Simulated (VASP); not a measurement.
**BiB: what each functional gives, and what it costs**

How does the gap of BiB depend on the functional? The levels: PBE, LDA, PBEsol, r2SCAN, TB-mBJ, HSE06, RPBE, PBE0, r2SCAN0, r2SCANh, PBE + SOC, r2SCAN + SOC and HSE06 + SOC. The cell is invented: it takes the structure of COD entry 9008835, BP (space group 216 there), with some of its atoms replaced by other elements, volume scaled by an estimate. It may not be a known or stable phase. LASPH is on for some levels and off for others; the table marks which.

Calculated with VASP 6.6.1; PBE; plane waves and PAW (Bi_d, B), in the first sound run; inputs show where later runs differ.

**1. The structure**

Before any relaxation, the start is as follows. It takes space group F-43m (No. 216, cubic). The conventional cell has a = 4.828 Å, b = 4.828 Å, c = 4.828 Å, α = 90.00°, β = 90.00°, γ = 90.00°. Nearest to Bi lie 4 B at 2.09 Å. Nearest to B lie 4 Bi at 2.09 Å. It derives from BP. it takes the structure of COD entry 9008835, BP (space group 216 there), with some of its atoms replaced by other elements, volume scaled by an estimate. Farther neighbours are not listed.

**2. Rough relaxation of the start cell**

The start is only an estimate, so a cheap relaxation brings it near a minimum before any careful run. PBE, the usual starting point, adds the gradient of the density.

INCAR

```
SYSTEM = BiB
PREC = Normal
ENCUT = 420
EDIFF = 1E-05
NELM = 60
ISMEAR = -1
SIGMA = 0.05
LREAL = .FALSE.
ALGO = Fast
GGA = PE
NBANDS = 15
LORBIT = 11
LWAVE = .FALSE.
LCHARG = .FALSE.
KPAR = 4
IBRION = 2
NSW = 40
ISIF = 3
EDIFFG = -0.04
```

POSCAR

```
BiB
1.0
    0.0000000000      2.4138550000      2.4138550000
    2.4138550000      0.0000000000      2.4138550000
    2.4138550000      2.4138550000      0.0000000000
Bi B
1 1
Direct
    0.2500000000      0.2500000000      0.2500000000
    0.0000000000      0.0000000000      0.0000000000
```

KPOINTS

```
Automatic mesh
0
Gamma
6 6 6
0 0 0
```

The projector-augmented-wave data sets are Bi_d and B (PBE family, release 64).

On the command line:

```console
$ mpirun -np 4 vasp_std
```

Numbers of over 12 decimals in the logs are rounded to 6 here.

The program printed:

```text
[banner, memory and clock lines left out]
running    4 mpi-ranks, on    1 nodes
 distrk:  each k-point on    1 cores,    4 groups
 distr:  one band on    1 cores,    1 groups

 POSCAR found type information on POSCAR BiB
 POSCAR found :  2 types and       2 ions
 LDA part: xc-table for (Slater+PW92), standard interpolation
 POSCAR, INCAR and KPOINTS ok, starting setup
 FFT: planning ... GRIDC
 FFT: planning ... GRID_SOFT
 FFT: planning ... GRID
 WAVECAR not read
 entering main loop
       N       E                     dE             d eps       ncg     rms          rms(c)
DAV:   1     0.127311935786E+03    0.12731E+03   -0.91343E+03   487   0.144E+03
DAV:   2    -0.124836790972E+01   -0.12856E+03   -0.12405E+03   522   0.346E+02
DAV:   3    -0.843169726395E+01   -0.71833E+01   -0.71545E+01   606   0.838E+01
DAV:   4    -0.856347606241E+01   -0.13178E+00   -0.13175E+00   604   0.119E+01
DAV:   5    -0.856726821687E+01   -0.37922E-02   -0.37921E-02   673   0.181E+00    0.611E+00
RMM:   6    -0.690881967206E+01    0.16584E+01   -0.14343E+00   495   0.837E+00    0.242E+00
RMM:   7    -0.677850386421E+01    0.13032E+00   -0.54895E-01   482   0.424E+00    0.106E+00
RMM:   8    -0.676868905979E+01    0.98148E-02   -0.48893E-02   535   0.219E+00    0.295E-01
RMM:   9    -0.677054811114E+01   -0.18591E-02   -0.22973E-02   614   0.112E+00    0.957E-02
RMM:  10    -0.677068116753E+01   -0.13306E-03   -0.23965E-03   568   0.354E-01    0.549E-02
RMM:  11    -0.677076772425E+01   -0.86557E-04   -0.48920E-04   539   0.185E-01    0.232E-02
RMM:  12    -0.677074656569E+01    0.21159E-04   -0.78198E-05   466   0.821E-02    0.402E-03
RMM:  13    -0.677074738675E+01   -0.82106E-06   -0.20247E-05   387   0.480E-02
   1 F= -.67707474E+01 E0= -.67706878E+01  d E =-.677075E+01
 curvature:   0.00 expect dE= 0.000E+00 dE for cont linesearch  0.000E+00
 trial: gam= 0.00000 g(F)=  0.331E-45 g(S)=  0.117E+02 ort = 0.000E+00 (trialstep = 0.100E+01)
 search vector abs. value=  0.117E+02
 bond charge predicted
       N       E                     dE             d eps       ncg     rms          rms(c)
DAV:   1    -0.923703218694E+02   -0.85600E+02   -0.42099E+03   536   0.127E+03    0.429E+01
RMM:   2    -0.246283259599E+02    0.67742E+02   -0.19911E+02   487   0.148E+02    0.219E+01
RMM:   3    -0.765348330269E+01    0.16975E+02   -0.12044E+02   481   0.129E+02    0.283E+00
RMM:   4    -0.786922744098E+01   -0.21574E+00   -0.12466E+01   521   0.369E+01    0.155E+00
RMM:   5    -0.786255445697E+01    0.66730E-02   -0.25889E+00   562   0.174E+01    0.190E+00
RMM:   6    -0.789719345202E+01   -0.34639E-01   -0.91229E-01   484   0.104E+01    0.223E+00
RMM:   7    -0.777661071595E+01    0.12058E+00   -0.34911E-01   490   0.758E+00    0.349E-01
RMM:   8    -0.777305953381E+01    0.35512E-02   -0.59710E-02   563   0.263E+00    0.120E-01
RMM:   9    -0.777279030245E+01    0.26923E-03   -0.12639E-02   561   0.962E-01    0.759E-02
RMM:  10    -0.777294784230E+01   -0.15754E-03   -0.32001E-03   495   0.635E-01    0.462E-02
RMM:  11    -0.777298923943E+01   -0.41397E-04   -0.10837E-03   540   0.379E-01    0.428E-02
RMM:  12    -0.777300257163E+01   -0.13332E-04   -0.55118E-04   556   0.203E-01    0.488E-03
RMM:  13    -0.777300838269E+01   -0.58111E-05   -0.52876E-05   393   0.581E-02
   2 F= -.77730084E+01 E0= -.77692093E+01  d E =-.100226E+01
[...]
3 F= -.89224390E+01 E0= -.89218912E+01  d E =-.215169E+01
[...]
4 F= -.89256197E+01 E0= -.89251950E+01  d E =-.215487E+01
 curvature:  -0.23 expect dE=-0.704E-03 dE for cont linesearch -0.704E-03
 ZBRENT: interpolating
 opt :   0.4500  next Energy=    -8.927230 (dE=-0.216E+01)
 bond charge predicted
       N       E                     dE             d eps       ncg     rms          rms(c)
DAV:   1    -0.896065228315E+01   -0.35034E-01   -0.82163E-01   648   0.152E+01    0.950E-01
RMM:   2    -0.893162122626E+01    0.29031E-01   -0.45650E-02   511   0.303E+00    0.392E-01
RMM:   3    -0.892628024724E+01    0.53410E-02   -0.19391E-02   486   0.182E+00    0.464E-02
RMM:   4    -0.892652417998E+01   -0.24393E-03   -0.29668E-03   550   0.434E-01    0.338E-02
RMM:   5    -0.892656288106E+01   -0.38701E-04   -0.38677E-04   584   0.200E-01    0.252E-02
RMM:   6    -0.892658867070E+01   -0.25790E-04   -0.13889E-04   511   0.125E-01    0.222E-02
RMM:   7    -0.892659245489E+01   -0.37842E-05   -0.37498E-05   469   0.778E-02
   5 F= -.89265925E+01 E0= -.89263340E+01  d E =-.215585E+01
 curvature:  -0.53 expect dE=-0.142E-03 dE for cont linesearch -0.142E-03
 trial: gam=-0.00474 g(F)=  0.756E-44 g(S)=  0.266E-03 ort = 0.559E-01 (trialstep = 0.890E+00)
 search vector abs. value=  0.614E-08
 reached required accuracy - stopping structural energy minimisation
```

Run time: 2.6 s. Hardware: 4 MPI ranks of AMD EPYC 9R45, shared host; peak memory 0.41 GiB.

Lines that name or quote the potential files are left out of all logs, and their timing lines are given in words.

Parts of OUTCAR (step 2):

```text
ion  position               nearest neighbor table
   1  0.250  0.250  0.250-   2 2.09   2 2.09   2 2.09   2 2.09
   2  0.000  0.000  0.000-   1 2.09   1 2.09   1 2.09   1 2.09

  LATTYP: Found a face centered cubic cell.
 ALAT       =     4.8277100000

 Subroutine GETGRP returns: Found 24 space group operations
 (whereof 24 operations were pure point group operations)

The static configuration has the point symmetry T_d .

 Found     16 irreducible k-points:

   k-points           NKPTS =     16   k-points in BZ     NKDIM =     16   number of bands    NBANDS=     15

   dimension x,y,z NGX =    18 NGY =   18 NGZ =   18
   dimension x,y,z NGXF=    36 NGYF=   36 NGZF=   36

   ENCUT  =  420.0 eV  30.87 Ry    5.56 a.u.   5.70  5.70  5.70*2*pi/ulx,y,z

   NELECT =      18.0000    total number of electrons

 k-points in reciprocal lattice and weights: Automatic mesh
   0.00000000  0.00000000  0.00000000       0.005
   0.16666667  0.00000000  0.00000000       0.037
   0.33333333  0.00000000  0.00000000       0.037
   0.50000000  0.00000000  0.00000000       0.019
   0.16666667  0.16666667  0.00000000       0.028
   0.33333333  0.16666667  0.00000000       0.111
   0.50000000  0.16666667  0.00000000       0.111
  -0.33333333  0.16666667  0.00000000       0.111
  -0.16666667  0.16666667  0.00000000       0.056
[...]
-0.33333333  0.33333333  0.16666667       0.111
  -0.33333333  0.50000000  0.16666667       0.056

 average (electrostatic) potential at core
       1-104.0726       2 -26.4877

 E-fermi :   7.2571

 k-point     1 :       0.0000    0.0000    0.0000
  band No.  band energies     occupation
    ...
      5     -15.9242      2.00000
      6      -7.0086      2.00000
      7       7.1071      1.90507
      8       7.1072      1.90497
      9       7.1072      1.90497
     10       7.3612      0.22172
     11       9.9057      0.00000
     12       9.9057      0.00000
     13       9.9057      0.00000
     14      13.3284      0.00000
    ...

 k-point     2 :       0.1667    0.0000    0.0000
  band No.  band energies     occupation
    ...
      5     -15.9236      2.00000
      6      -6.6577      2.00000
      7       4.0761      2.00000
      8       6.5355      2.00000
      9       6.5355      2.00000
     10       8.0631      0.00000
     11      10.5850      0.00000
     12      10.5850      0.00000
     13      10.9114      0.00000
     14      14.9129      0.00000
    ...

 k-point     3 :       0.3333    0.0000    0.0000
  band No.  band energies     occupation
    ...
      5     -15.9138      2.00000
      6      -5.7119      2.00000
      7       0.9614      2.00000
      8       5.7922      2.00000
      9       5.7923      2.00000
     10       7.6649      0.00057
     11      11.2117      0.00000
     12      11.2118      0.00000
     13      12.6636      0.00000
     14      14.9287      0.00000
    ...

  Total        0.0606510      0.0606510      0.0606510      0.0000000      0.0000000     -0.0000000
  in kB        2.3426026      2.3426026      2.3426026      0.0000000      0.0000000     -0.0000000
  external PRESSURE =       2.3426026 kB  Pullay stress =       0.0000000 kB

  energy-cutoff  :      420.00
  volume of cell :       41.48
      direct lattice vectors                 reciprocal lattice vectors
    -0.000000000  2.747514901  2.747514901    -0.181982635  0.181982635  0.181982635
     2.747514901  0.000000000  2.747514901     0.181982635 -0.181982635  0.181982635
     2.747514901  2.747514901 -0.000000000     0.181982635  0.181982635 -0.181982635

 POSITION                                       TOTAL-FORCE (eV/Angst)
 -----------------------------------------------------------------------------------
      1.37376      1.37376      1.37376        -0.000000     -0.000000     -0.000000
      0.00000      0.00000      0.00000         0.000000      0.000000      0.000000
 -----------------------------------------------------------------------------------
    total drift:                               -0.000003     -0.000003     -0.000004

  FREE ENERGIE OF THE ION-ELECTRON SYSTEM (eV)
  ---------------------------------------------------
  free  energy   TOTEN  =        -8.9265924549 eV

  energy  without entropy=       -8.9260755936  energy(sigma->0) =       -8.92633402

 reached required accuracy - stopping structural energy minimisation

 total charge
# of ion       s       p       d       tot
------------------------------------------
    1        1.423   1.604   9.956  12.983
    2        0.674   1.009   0.000   1.682
--------------------------------------------------
tot          2.096   2.613   9.956  14.666

[... 3 further parts left out ...]
```

CONTCAR:

```
BiB
   1.00000000000000
    -0.0000000000000000    2.7475149005759416    2.7475149005759416
     2.7475149005759416    0.0000000000000000    2.7475149005759416
     2.7475149005759416    2.7475149005759416   -0.0000000000000000
  Bi              B
     1     1
Direct
     0.2500000000000000    0.2500000000000000    0.2500000000000000
     0.0000000000000000    0.0000000000000000    0.0000000000000000
```

The gap is read on the k-mesh alone, so it is an upper bound where the band edges lie off the mesh. This relaxation is a rough one on cheap settings, only to bring the start near its minimum. After so large a change of volume the plane waves of the start cell no longer fit, so the final stress carries a basis-set error. The run keeps the 24 symmetry operations of its start, so it cannot find a distortion of lower symmetry.

The steps of the relaxation:

```
step  energy less that of the first step (eV)  largest force (eV/Å)  pressure (GPa)  volume (Å³)
   1                                   0.0000                0.0000           72.54        28.13
   2                                  -1.0023                0.0000          -12.21        62.83
   3                                  -2.1517                0.0000           -1.37        42.50
   4                                  -2.1549                0.0000           -0.78        42.05
   5                                  -2.1558                0.0000            0.23        41.48
```

```
     cell as run  before  after   change
           a (Å)   3.414  3.886  +13.8 %
           b (Å)   3.414  3.886  +13.8 %
           c (Å)   3.414  3.886  +13.8 %
volume (Å³/atom)   14.06  20.74  +47.5 %
```

Final coordinates:

```
Bi B
1.0
     0.00000    2.74751    2.74751
     2.74751    0.00000    2.74751
     2.74751    2.74751    0.00000
Bi B
1 1
Direct
  0.25000 0.25000 0.25000
  0.00000 0.00000 0.00000
```

A gap read on the k-mesh alone can miss the band edges.

This step gave:

| Item | Value |
| --- | --- |
| electrons | 18 |
| bands | 15 |
| irreducible k-points | 16 |
| symmetry operations | 24 |
| free energy (TOTEN) | -8.927 eV |
| energy at zero smearing | -8.926 eV |
| Fermi energy | 7.257 eV |
| pressure | 0.2343 GPa |
| metallic | no |
| valence top at k | 0, 0, 0 |
| conduction bottom at k | 0, 0, 0 |
| least direct gap at k | 0, 0, 0 |
| SCF cycles over all ionic steps | 51 |
| gap on the k-mesh | 0.2540 eV |
| least direct gap on the k-mesh | 0.2540 eV |

It ends with forces that vanish by symmetry and a pressure of 0.23 GPa.

**3. Second relaxation**

The basis stayed that of the start cell while the cell moved. A rerun from the cell reached resets it; the error of the finite cutoff stays. The mesh changes with the cell too.

INCAR is that of step 2.

POSCAR

```
BiB
1.0
    0.0000000000      2.7475149006      2.7475149006
    2.7475149006      0.0000000000      2.7475149006
    2.7475149006      2.7475149006      0.0000000000
Bi B
1 1
Direct
    0.2500000000      0.2500000000      0.2500000000
    0.0000000000      0.0000000000      0.0000000000
```

KPOINTS

```
Automatic mesh
0
Gamma
5 5 5
0 0 0
```

On the command line:

```console
$ mpirun -np 4 vasp_std
```

The program printed:

```text
[... set-up lines as in an earlier step ...]
 entering main loop
       N       E                     dE             d eps       ncg     rms          rms(c)
DAV:   1     0.116839438641E+03    0.11684E+03   -0.87844E+03   300   0.122E+03
DAV:   2    -0.220386461437E+01   -0.11904E+03   -0.11599E+03   307   0.307E+02
DAV:   3    -0.948466145311E+01   -0.72808E+01   -0.72420E+01   398   0.817E+01
DAV:   4    -0.964237678997E+01   -0.15772E+00   -0.15768E+00   360   0.130E+01
DAV:   5    -0.964599085828E+01   -0.36141E-02   -0.36140E-02   449   0.160E+00    0.386E+00
RMM:   6    -0.893949093248E+01    0.70650E+00   -0.69312E-01   307   0.562E+00    0.145E+00
RMM:   7    -0.891490930599E+01    0.24582E-01   -0.15234E-01   324   0.250E+00    0.756E-01
RMM:   8    -0.891415719367E+01    0.75211E-03   -0.24313E-02   317   0.138E+00    0.148E-01
RMM:   9    -0.891514112026E+01   -0.98393E-03   -0.10077E-02   338   0.890E-01    0.740E-02
RMM:  10    -0.891536965566E+01   -0.22854E-03   -0.25909E-03   357   0.437E-01    0.557E-02
RMM:  11    -0.891546095301E+01   -0.91297E-04   -0.48292E-04   326   0.198E-01    0.247E-02
RMM:  12    -0.891546153463E+01   -0.58162E-06   -0.89861E-05   334   0.922E-02
   1 F= -.89154615E+01 E0= -.89150511E+01  d E =-.891546E+01
 curvature:   0.00 expect dE= 0.000E+00 dE for cont linesearch  0.000E+00
 trial: gam= 0.00000 g(F)=  0.696E-47 g(S)=  0.317E-02 ort = 0.000E+00 (trialstep = 0.100E+01)
 search vector abs. value=  0.317E-02
 bond charge predicted
       N       E                     dE             d eps       ncg     rms          rms(c)
DAV:   1    -0.895876018807E+01   -0.43299E-01   -0.10436E+00   398   0.178E+01    0.105E+00
RMM:   2    -0.892320473196E+01    0.35555E-01   -0.55990E-02   324   0.347E+00    0.438E-01
RMM:   3    -0.891650110837E+01    0.67036E-02   -0.25044E-02   308   0.217E+00    0.479E-02
RMM:   4    -0.891679892029E+01   -0.29781E-03   -0.39922E-03   348   0.587E-01    0.401E-02
RMM:   5    -0.891684901968E+01   -0.50099E-04   -0.56116E-04   370   0.282E-01    0.313E-02
RMM:   6    -0.891688245220E+01   -0.33433E-04   -0.25205E-04   334   0.196E-01    0.385E-02
RMM:   7    -0.891686797449E+01    0.14478E-04   -0.79650E-05   316   0.128E-01    0.135E-02
RMM:   8    -0.891687073564E+01   -0.27611E-05   -0.20316E-05   211   0.605E-02
   2 F= -.89168707E+01 E0= -.89161498E+01  d E =-.140920E-02
 trial-energy change:   -0.001409  1 .order   -0.001053   -0.003166    0.001059
 step:   0.8230(harm=  0.7493)  dis= 0.00000  next Energy=    -8.916962 (dE=-0.150E-02)
 reached required accuracy - stopping structural energy minimisation
```

Wall time 1.4 s (4 MPI ranks); peak memory 0.4 GiB.

From OUTCAR (step 3):

```text
  LATTYP: Found a face centered cubic cell.
 ALAT       =     5.4950298012

The static configuration has the point symmetry T_d .

 Found     10 irreducible k-points:

   k-points           NKPTS =     10   k-points in BZ     NKDIM =     10   number of bands    NBANDS=     15

   dimension x,y,z NGX =    20 NGY =   20 NGZ =   20
   dimension x,y,z NGXF=    40 NGYF=   40 NGZF=   40

   ENCUT  =  420.0 eV  30.87 Ry    5.56 a.u.   6.49  6.49  6.49*2*pi/ulx,y,z

   NELECT =      18.0000    total number of electrons

 E-fermi :   7.0428

 k-point     1 :       0.0000    0.0000    0.0000
  band No.  band energies     occupation
    ...
      6      -7.0609      2.00000
      7       6.9380      1.78097
      8       6.9380      1.78097
      9       6.9380      1.78094
     10       7.0835      0.61405
     11       9.7101      0.00000
     12       9.7101      0.00000
     13       9.7101      0.00000
     14      13.1154      0.00000
     15      17.4584      0.00000

 k-point     2 :       0.2000    0.0000    0.0000
  band No.  band energies     occupation
    ...
      5     -16.0821      2.00000
      6      -6.5690      2.00000
      7       3.2426      2.00000
      8       6.2093      2.00000
      9       6.2093      2.00000
     10       7.7625      0.00000
     11      10.5634      0.00000
     12      10.5634      0.00000
     13      11.0762      0.00000
     14      14.8398      0.00000
    ...

  Total       -0.0699696     -0.0699696     -0.0699696      0.0000000      0.0000000     -0.0000000
  in kB       -2.6620339     -2.6620339     -2.6620339      0.0000000      0.0000000     -0.0000000
  external PRESSURE =      -2.6620339 kB  Pullay stress =       0.0000000 kB

  energy-cutoff  :      420.00
  volume of cell :       42.11
      direct lattice vectors                 reciprocal lattice vectors
    -0.000000000  2.761376127  2.761376127    -0.181069140  0.181069140  0.181069140
     2.761376127  0.000000000  2.761376127     0.181069140 -0.181069140  0.181069140
     2.761376127  2.761376127  0.000000000     0.181069140  0.181069140 -0.181069140

 POSITION                                       TOTAL-FORCE (eV/Angst)
 -----------------------------------------------------------------------------------
      1.38069      1.38069      1.38069        -0.000000     -0.000000     -0.000000
     -0.00000      2.76138      2.76138         0.000000      0.000000      0.000000
 -----------------------------------------------------------------------------------
    total drift:                               -0.000000     -0.000000     -0.000000

  FREE ENERGIE OF THE ION-ELECTRON SYSTEM (eV)
  ---------------------------------------------------
  free  energy   TOTEN  =        -8.9168707356 eV

  energy  without entropy=       -8.9154287788  energy(sigma->0) =       -8.91614976

 total charge
# of ion       s       p       d       tot
------------------------------------------
    1        1.421   1.594   9.958  12.972
    2        0.666   0.997   0.000   1.663
--------------------------------------------------
tot          2.087   2.591   9.958  14.635

[... 2 parts as in an earlier step ...]

[... 7 further parts left out ...]
```

Step by step:

```
step  energy less that of the first step (eV)  largest force (eV/Å)  pressure (GPa)  volume (Å³)
   1                                   0.0000                0.0000            0.81        41.48
   2                                  -0.0014                0.0000           -0.27        42.11
```

```
conventional cell, symmetrised  before  after  change
                         a (Å)   5.495  5.523  +0.5 %
                         b (Å)   5.495  5.523  +0.5 %
                         c (Å)   5.495  5.523  +0.5 %
              volume (Å³/atom)   20.74  21.06  +1.5 %
```

Final coordinates:

```xyz
2
Lattice="0.0000 2.7614 2.7614 2.7614 0.0000 2.7614 2.7614 2.7614 0.0000" Properties=species:S:1:pos:R:3 pbc="T T T"
Bi    1.3807    1.3807    1.3807
B     0.0000    0.0000    0.0000
```

This step gave:

* irreducible k-points: 10
* free energy (TOTEN): -8.917 eV
* energy at zero smearing: -8.916 eV
* Fermi energy: 7.043 eV
* pressure: -0.2662 GPa
* SCF cycles over all ionic steps: 20
* gap on the k-mesh: 0.1455 eV
* least direct gap on the k-mesh: 0.1455 eV

It ends with forces that vanish by symmetry and a pressure of -0.27 GPa.

(Part 1 of 8 ends here.)

[Lines on the potential files, build, host, timing and source positions are cut from VASP's logs without a mark.]

[Logs are printed without paths, hosts, clocks, repeated set-up lines and the standing remarks that a program may print on its own settings, such as how far it seeks lower states.]

[Hosts, paths, dates, database ids (printed as entryN), source tags and the programs' standing remarks are cut or masked in the printed files.]

[A measured line is paired with the nearest computed mode of its activity, which favours agreement.]

[In band tables of VASP the shares of atoms and orbitals are scaled to a sum of 1 inside the atoms' spheres.]
